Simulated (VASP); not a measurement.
Method: PW91 GGA, VASP's PBE PAW potentials (set 64) (plane waves; VASP).

VASP ran on this input.

**INCAR**
```
ALGO = Normal
EDIFF = 1E-6
EDIFFG = -0.01
ENCUT = 520
GGA = 91
IBRION = 2
ISIF = 3
ISMEAR = 0
LASPH = .True.
LCHARG = .False.
LMAXMIX = 4
LREAL = .False.
LWAVE = .False.
NELM = 100
NSW = 60
PREC = Accurate
SIGMA = 0.05
SYSTEM = Sn
```

### POSCAR
```
Sn
1
    0.0000000000     3.2445000000     3.2445000000
    3.2445000000     0.0000000000     3.2445000000
    3.2445000000     3.2445000000     0.0000000000
Sn
2
Direct
  0.0000000000   0.0000000000   0.0000000000
  0.2500000000   0.2500000000   0.2500000000
```

File KPOINTS:
```
Regular mesh
0
G
  6 6 6
```

POTCAR, in this order: Sn_d (PBE.64 set). Program: vasp_std.

The run wrote:

OSZICAR:
```
       N       E                     dE             d eps       ncg     rms          rms(c)
DAV:   1     0.200520293696E+03    0.20052E+03   -0.15025E+04   576   0.219E+03
DAV:   2     0.105693289906E+02   -0.18995E+03   -0.18794E+03   580   0.429E+02
DAV:   3    -0.719892441117E+01   -0.17768E+02   -0.17607E+02   668   0.142E+02
DAV:   4    -0.773695577288E+01   -0.53803E+00   -0.53622E+00   654   0.261E+01
DAV:   5    -0.775845826734E+01   -0.21502E-01   -0.21500E-01   766   0.488E+00    0.334E+00
DAV:   6    -0.770193613556E+01    0.56522E-01   -0.41107E-02   714   0.309E+00    0.192E+00
DAV:   7    -0.767517676649E+01    0.26759E-01   -0.58897E-02   682   0.302E+00    0.189E-01
DAV:   8    -0.767669377073E+01   -0.15170E-02   -0.71038E-03   606   0.113E+00    0.635E-02
DAV:   9    -0.767708556126E+01   -0.39179E-03   -0.55988E-04   712   0.185E-01    0.145E-02
DAV:  10    -0.767710456383E+01   -0.19003E-04   -0.31480E-05   640   0.464E-02    0.626E-03
DAV:  11    -0.767710832320E+01   -0.37594E-05   -0.46302E-06   474   0.148E-02    0.788E-04
DAV:  12    -0.767710837740E+01   -0.54195E-07   -0.25843E-07   414   0.653E-03
   1 F= -.76771084E+01 E0= -.76768425E+01  d E =-.767711E+01
       N       E                     dE             d eps       ncg     rms          rms(c)
DAV:   1    -0.105223461034E+02   -0.28452E+01   -0.70871E+01   628   0.163E+02    0.873E+00
DAV:   2    -0.831931716718E+01    0.22030E+01   -0.37027E+00   724   0.335E+01    0.407E+00
DAV:   3    -0.774915454469E+01    0.57016E+00   -0.19432E+00   750   0.223E+01    0.538E-01
DAV:   4    -0.772426673582E+01    0.24888E-01   -0.10993E-01   738   0.462E+00    0.216E-01
DAV:   5    -0.772082723856E+01    0.34395E-02   -0.60722E-03   750   0.119E+00    0.735E-02
DAV:   6    -0.772054329705E+01    0.28394E-03   -0.88892E-04   662   0.330E-01    0.208E-02
DAV:   7    -0.772054648204E+01   -0.31850E-05   -0.22524E-05   732   0.451E-02    0.750E-03
DAV:   8    -0.772055608907E+01   -0.96070E-05   -0.14523E-05   454   0.190E-02    0.447E-03
DAV:   9    -0.772055578247E+01    0.30661E-06   -0.27012E-06   470   0.291E-02
   2 F= -.77205558E+01 E0= -.77202878E+01  d E =-.434474E-01
       N       E                     dE             d eps       ncg     rms          rms(c)
DAV:   1    -0.791455099640E+01   -0.19399E+00   -0.41089E+00   638   0.338E+01    0.232E+00
DAV:   2    -0.776140913810E+01    0.15314E+00   -0.28577E-01   724   0.916E+00    0.103E+00
DAV:   3    -0.772727683978E+01    0.34132E-01   -0.10373E-01   744   0.528E+00    0.154E-01
DAV:   4    -0.772556116424E+01    0.17157E-02   -0.39396E-03   610   0.790E-01    0.367E-02
DAV:   5    -0.772547109744E+01    0.90067E-04   -0.20651E-04   818   0.133E-01    0.182E-02
DAV:   6    -0.772546653145E+01    0.45660E-05   -0.28518E-05   578   0.742E-02    0.848E-03
DAV:   7    -0.772546834728E+01   -0.18158E-05   -0.18843E-06   504   0.974E-03    0.148E-03
DAV:   8    -0.772546858210E+01   -0.23483E-06   -0.85721E-07   438   0.598E-03
   3 F= -.77254686E+01 E0= -.77252074E+01  d E =-.483602E-01
```

OUTCAR:
```
------------------------ aborting loop because EDIFF is reached ----------------------------------------
  FORCE on cell =-STRESS in cart. coord.  units (eV):
  Direction    XX          YY          ZZ          XY          YZ          ZX
  --------------------------------------------------------------------------------------
  Total       -0.0043147     -0.0043147     -0.0043147     -0.0000000      0.0000000      0.0000000
  in kB       -0.0940851     -0.0940851     -0.0940851     -0.0000000      0.0000000      0.0000000
  external PRESSURE =      -0.0940851 kB  Pullay stress =       0.0000000 kB
  volume of cell :       73.48
      direct lattice vectors                 reciprocal lattice vectors
    -0.000000000  3.324326025  3.324326025    -0.150406427  0.150406427  0.150406427
     3.324326025  0.000000000  3.324326025     0.150406427 -0.150406427  0.150406427
     3.324326025  3.324326025 -0.000000000     0.150406427  0.150406427 -0.150406427
 POSITION                                       TOTAL-FORCE (eV/Angst)
 -----------------------------------------------------------------------------------
     -0.00000      0.00000      0.00000         0.000000     -0.000000      0.000000
      1.66216      1.66216      1.66216        -0.000000      0.000000     -0.000000
 -----------------------------------------------------------------------------------
    total drift:                                0.000000      0.000000      0.000000
  FREE ENERGIE OF THE ION-ELECTRON SYSTEM (eV)
  ---------------------------------------------------
  free  energy   TOTEN  =        -7.7254685821 eV

  energy  without entropy=       -7.7249461392  energy(sigma->0) =       -7.72520736

 reached required accuracy - stopping structural energy minimisation
```
(Selected blocks of OUTCAR.)

CONTCAR:
```
Sn
   1.00000000000000
    -0.0000000000000000    3.3243260252109486    3.3243260252109486
     3.3243260252109486    0.0000000000000000    3.3243260252109486
     3.3243260252109486    3.3243260252109486   -0.0000000000000000
  Sn
     2
Direct
     0.0000000000000000    0.0000000000000000    0.0000000000000000
     0.2500000000000000    0.2500000000000000    0.2500000000000000
```

Energy and stress use the plane-wave basis of the starting cell.

The compound is Sn in the diamond structure, grey tin, stable below 13 °C. This run relaxes it. Symmetry was kept, so distortions that lower it aren't found.
